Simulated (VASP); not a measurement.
The system is Ta2SiN2.

```xyz
5
Lattice="1.4618 0.8439 8.0219 -1.4618 0.8439 8.0219 0.0000 -1.6879 8.0219" Properties=species:S:1:pos:R:3 pbc="T T T"
Ta    0.0000    0.0000    5.1489
Ta    0.0000    0.0000   18.9169
Si    0.0000    0.0000    0.0000
N     0.0000    0.0000    9.0461
N     0.0000    0.0000   15.0197
```

The cell was built by a generator and needn't be a form met in nature.

```yaml
Program: VASP 6.6.1
Task: relaxation of cell and atoms
Functional: PBE
Potentials_or_basis: VASP PAW PBE potentials, release 64 (Ta_pv, Si, N)
Cutoff: 520 eV
k_mesh: 5 × 5 × 5
Occupations: gaussian, width 0.15 eV
Spin: no spin polarisation
```

At the start: pressure -8.9 GPa; volume 11.88 Å³/atom.

Task: Where does the relaxation end?

Result: Over 8 steps the energy falls by 154.8 meV/atom and the volume is 11.24 Å³/atom (-5.4 %); space group R-3m (No. 166, to 0.05 Å).

Step by step:
| step | energy change (eV) | largest force (eV/Å) | pressure (GPa) | volume (Å³) |
| --- | --- | --- | --- | --- |
| 1 | 0.0000 | 4.4305 | -8.86 | 59.38 |
| 2 | -0.4377 | 2.3928 | 14.67 | 53.88 |
| 3 | -0.7653 | 0.2586 | 1.48 | 55.94 |
| 4 | -0.7651 | 0.3100 | 1.03 | 56.01 |
| 5 | -0.7708 | 0.0286 | -1.71 | 56.61 |
| 6 | -0.7726 | 0.1339 | -1.06 | 56.41 |
| 7 | -0.7732 | 0.1005 | 1.02 | 56.02 |
| 8 | -0.7741 | 0.0421 | 0.39 | 56.18 |

Final structure:
```
Ta Si N
1.0
     1.42789    0.82439    7.95420
    -1.42789    0.82439    7.95420
     0.00000   -1.64878    7.95420
Ta Si N
2 1 2
Direct
  0.21982 0.21982 0.21982
  0.78018 0.78018 0.78018
  0.00000 0.00000 0.00000
  0.37647 0.37647 0.37647
  0.62353 0.62353 0.62353
```

Caveat: the k mesh is coarse (spacing up to 0.50 Å⁻¹), so the values aren't converged; the relaxation stopped at a loose force limit of 0.08 eV/Å, so its end isn't a converged minimum.

Cost: the PBE cell relaxation behind this (5 atoms in its input) took 4.2 min of wall time on one MPI rank of Intel Xeon Platinum 8375C (Ice Lake). Launch command: `mpirun -np 1 vasp_std > vasp.out`. The host was shared, so the time is rough.
